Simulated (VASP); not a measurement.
Computed with PBEsol GGA, VASP's PBE PAW potentials (set 64) (plane waves; VASP 6.6.1). For the alloy's cell: Run with 400 eV cut-off, 4×4×7 Γ-centred mesh, tetrahedra with Blöchl corrections, potentials Zn Te Hg.

```tsv
end member	E (eV/atom)	V (Å³/atom)	gap (eV)
HgTe (zinc blende)	-2.1886	34.57	0.00
ZnTe (zinc blende)	-2.9576	27.88	1.24
```

An ordered cell with a fraction 0.25 of the second end member relaxes to

```cif
data_Hg3Te4Zn
_chemical_formula_sum 'Zn1 Te4 Hg3'
_space_group_name_H-M_alt 'P 1'
_space_group_IT_number 1
_cell_length_a 9.06600
_cell_length_b 9.06600
_cell_length_c 4.51938
_cell_angle_alpha 60.099
_cell_angle_beta 60.099
_cell_angle_gamma 59.938
loop_
_space_group_symop_operation_xyz
  'x, y, z'
loop_
_atom_site_label
_atom_site_type_symbol
_atom_site_fract_x
_atom_site_fract_y
_atom_site_fract_z
_atom_site_occupancy
Zn1 Zn 0.00096 0.00096 0.99808 1
Te1 Te 0.11488 0.11488 0.27025 1
Te2 Te 0.11970 0.64151 0.23879 1
Te3 Te 0.64151 0.11970 0.23879 1
Te4 Te 0.62535 0.62535 0.24930 1
Hg1 Hg 0.00332 0.49643 0.00025 1
Hg2 Hg 0.49643 0.00332 0.00025 1
Hg3 Hg 0.49786 0.49786 0.00429 1
```

Unless said otherwise, spin-orbit coupling is left out, though it shifts the bands of the heavy elements here.

**Question.** Estimate the mixing energy, the deviation from a linear volume and the gap.

**Answer.** Its energy is -2.3662 eV/atom, so the mixing energy is 15 meV/atom. The volume of 32.87 Å³/atom lies -0.1 % from the linear mean. The cell is without a gap at this level.
